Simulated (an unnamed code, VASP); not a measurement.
# SiSe2 (1T-SiSe2, 3 layers, AA stacking) in two plane-wave programs, part 2 of 2

One calculation is typed for both programs; each brings its own data sets. How far apart do they land? The structure shown is the end of the unnamed-code relaxation below.

VASP 6.6.1 and the unnamed code.

So far: Set-up; the unnamed code: relaxation, PBE with D3(BJ); VASP: single point, PBE with D3(BJ).

## Step 3: VASP: single point, PBE with D3(BJ) (continued)

Level of this step: PBE with D3(BJ); plane waves and PAW (Se, Si) (VASP).

Numbers of over 12 decimals in the logs are rounded to 6 here.

OUTCAR, selected parts (step 3):

```text
ion  position               nearest neighbor table
   1  0.667  0.333  0.243-   7 2.47   7 2.47   7 2.47
   2  0.333  0.667  0.342-   7 2.47   7 2.47   7 2.47
   3  0.667  0.333  0.451-   8 2.47   8 2.47   8 2.47
   4  0.333  0.667  0.549-   8 2.47   8 2.47   8 2.47
   5  0.667  0.333  0.658-   9 2.47   9 2.47   9 2.47
   6  0.333  0.667  0.757-   9 2.47   9 2.47   9 2.47
   7  0.000  0.000  0.292-   2 2.47   2 2.47   2 2.47   1 2.47   1 2.47   1 2.47
   8  0.000  0.000  0.500-   3 2.47   4 2.47   3 2.47   4 2.47   3 2.47   4 2.47
   9  0.000  0.000  0.708-   5 2.47   5 2.47   5 2.47   6 2.47   6 2.47   6 2.47

  LATTYP: Found a hexagonal cell.
 ALAT       =     3.4722457703
 C/A-ratio  =     8.3588983195

 Subroutine GETGRP returns: Found 12 space group operations
 (whereof 12 operations were pure point group operations)

The static configuration has the point symmetry D_3d.

 Found     19 irreducible k-points:

   k-points           NKPTS =     19   k-points in BZ     NKDIM =     19   number of bands    NBANDS=     33

   dimension x,y,z NGX =    28 NGY =   28 NGZ =  216
   dimension x,y,z NGXF=    56 NGYF=   56 NGZF=  432

   ENCUT  =  500.0 eV  36.75 Ry    6.06 a.u.   6.33  6.33 52.92*2*pi/ulx,y,z

   NELECT =      48.0000    total number of electrons

 k-points in reciprocal lattice and weights: Automatic mesh
   0.00000000  0.00000000  0.00000000       0.007
   0.08333333 -0.00000000  0.00000000       0.042
   0.16666667 -0.00000000  0.00000000       0.042
   0.25000000 -0.00000000  0.00000000       0.042
   0.33333333 -0.00000000  0.00000000       0.042
   0.41666667 -0.00000000  0.00000000       0.042
   0.50000000 -0.00000000  0.00000000       0.021
   0.08333333  0.08333333  0.00000000       0.042
   0.16666667  0.08333333  0.00000000       0.083
[...]
0.33333333  0.25000000  0.00000000       0.083
   0.33333333  0.33333333  0.00000000       0.014

 dipolmoment           0.000000      0.000000     -0.000000 electrons x Angstroem

 average (electrostatic) potential at core
       1 -57.0539       2 -57.0722       3 -57.0794       4 -57.0794       5 -57.0722
       6 -57.0539       7 -89.3217       8 -89.3214       9 -89.3217

 E-fermi :   1.0275

 k-point     1 :       0.0000    0.0000    0.0000
  band No.  band energies     occupation
    ...
     20       0.4025      1.99999
     21       0.4495      1.99998
     22       0.4495      1.99998
     23       0.4702      1.99997
     24       0.4702      1.99997
     25       2.9453      0.00000
     26       3.3079      0.00000
     27       3.6495      0.00000
     28       4.3548      0.00000
     29       4.3856      0.00000
    ...

 k-point     2 :       0.0833   -0.0000    0.0000
  band No.  band energies     occupation
    ...
     20       0.1354      2.00000
     21       0.2784      2.00000
     22       0.6666      1.99853
     23       0.7207      1.99568
     24       0.7497      1.99230
     25       3.5750      0.00000
     26       3.7733      0.00000
     27       3.9208      0.00000
     28       4.6992      0.00000
     29       4.7479      0.00000
    ...

 k-point     3 :       0.1667   -0.0000    0.0000
  band No.  band energies     occupation
    ...
     20      -0.3936      2.00000
     21       0.2224      2.00000
     22       0.6752      1.99826
     23       0.7539      1.99163
     24       0.8076      1.97569
     25       3.3544      0.00000
     26       3.5112      0.00000
     27       3.6502      0.00000
     28       4.8742      0.00000
     29       5.1147      0.00000
    ...

 Edisp (eV)   -3.05611

  Total       0.14368     0.14368     0.07301    -0.00000     0.00000    -0.00000
  in kB       0.75964     0.75964     0.38600    -0.00000     0.00000    -0.00000
  external pressure =        0.64 kB  Pullay stress =        0.00 kB

  energy-cutoff  :      500.00
  volume of cell :      303.05
      direct lattice vectors                 reciprocal lattice vectors
     3.472245770  0.000000000  0.000000000     0.287998047  0.166275750  0.000000000
    -1.736122885  3.007053045  0.000000000     0.000000000  0.332551500  0.000000000
     0.000000000  0.000000000 29.024149334     0.000000000  0.000000000  0.034454067

 POSITION                                       TOTAL-FORCE (eV/Angst)
 -----------------------------------------------------------------------------------
      1.73612      1.00235      7.04706         0.000000      0.000000     -0.013232
     -0.00000      2.00470      9.92153         0.000000     -0.000000      0.012614
      1.73612      1.00235     13.07627        -0.000000      0.000000     -0.014735
     -0.00000      2.00470     15.94788        -0.000000      0.000000      0.014735
      1.73612      1.00235     19.10262        -0.000000      0.000000     -0.012614
     -0.00000      2.00470     21.97709        -0.000000     -0.000000      0.013232
      0.00000      0.00000      8.48498         0.000000      0.000000      0.001035
      0.00000      0.00000     14.51207         0.000000      0.000000      0.000000
      0.00000      0.00000     20.53917         0.000000      0.000000     -0.001035
 -----------------------------------------------------------------------------------
    total drift:                                0.000000      0.000000      0.000000

  FREE ENERGIE OF THE ION-ELECTRON SYSTEM (eV)
  ---------------------------------------------------
  free  energy   TOTEN  =       -43.1725816401 eV

  energy  without entropy=      -43.1714211611  energy(sigma->0) =      -43.17200140

 vacuum level on the upper side and lower side of the slab         6.345         6.345

 total charge
# of ion       s       p       d       tot
------------------------------------------
    1        1.479   2.348   0.045   3.871
    2        1.481   2.347   0.046   3.874
    3        1.481   2.347   0.047   3.874
    4        1.481   2.347   0.047   3.874
    5        1.481   2.347   0.046   3.874
    6        1.479   2.348   0.045   3.871
    7        0.694   0.764   0.000   1.457
    8        0.695   0.765   0.000   1.459
    9        0.694   0.764   0.000   1.457
--------------------------------------------------
tot         10.961  16.374   0.275  27.611

[... 3 further parts left out ...]
```

The gap is read on the k-mesh alone, so it is an upper bound where the band edges lie off the mesh.

## Step 4: Comparison

Known differences besides the potentials themselves: the data sets hold 108 valence electrons in the unnamed code (on its default PAW (the set named soft_2) files) and 48 in VASP; the cutoff is 420 eV in the unnamed code and 500 eV in VASP; the unnamed code's pressure holds a Pulay correction, VASP's none. Total energies have different zeros and are not compared.

The two programs side by side:

| quantity | unnamed code | VASP | difference |
| --- | --- | --- | --- |
| pressure (GPa) | -0.02 | 0.06 | -0.08 |
| gap on the k mesh (eV) | 0.401 | 0.396 | +0.005 |

The largest component of a force difference here is 21 meV/Å. A gap on the mesh is an upper bound, since the band edges may lie between its points. Where the cell holds vacuum, a pressure given here is an average over it and none of the material.

## Step 5: Outcome

```yaml
difference_in_gap_on_the_k_mesh_single_point_pbe_with_d3_bj: 0.0052 eV
r_m_s_force_difference_single_point_pbe_with_d3_bj: 9.9 meV/Å
```

What this shows: The r.m.s. force difference is 9.9 meV/Å (single point, PBE with D3(BJ)), within the 12 meV/Å picked in this series as the mark of a large difference. The data sets hold unlike numbers of valence electrons (108 in the unnamed code and 48 in VASP), so part of the differences may come from the potentials. How closely two codes agree says nothing of how well the functional describes the real material.

What the underlying runs cost (SiSe2, 9 atoms, k-mesh 12×12×1), on shared hosts:

| program | run | level | cutoff | hardware | wall time |
| --- | --- | --- | --- | --- | --- |
| VASP | SCF | PBE+D3(BJ) | 500 eV | 2 MPI ranks of Intel Xeon Platinum 8375C at 2.90GHz (Ice Lake) | not given |
| unnamed code | cell relaxation | PBE-D3(BJ) | 420 eV | 4 threads of Arm Neoverse V1 | 2.4 min |

[Lines on the potential files, build, host, timing and source positions are cut from VASP's logs without a mark.]

[Logs are printed without paths, hosts, clocks, repeated set-up lines and the standing remarks that a program may print on its own settings, such as how far it seeks lower states.]

[Hosts, paths, dates, database ids (printed as entryN), source tags and the programs' standing remarks are cut or masked in the printed files.]

[VASP runs that did not converge can be left out without a line of their own.]
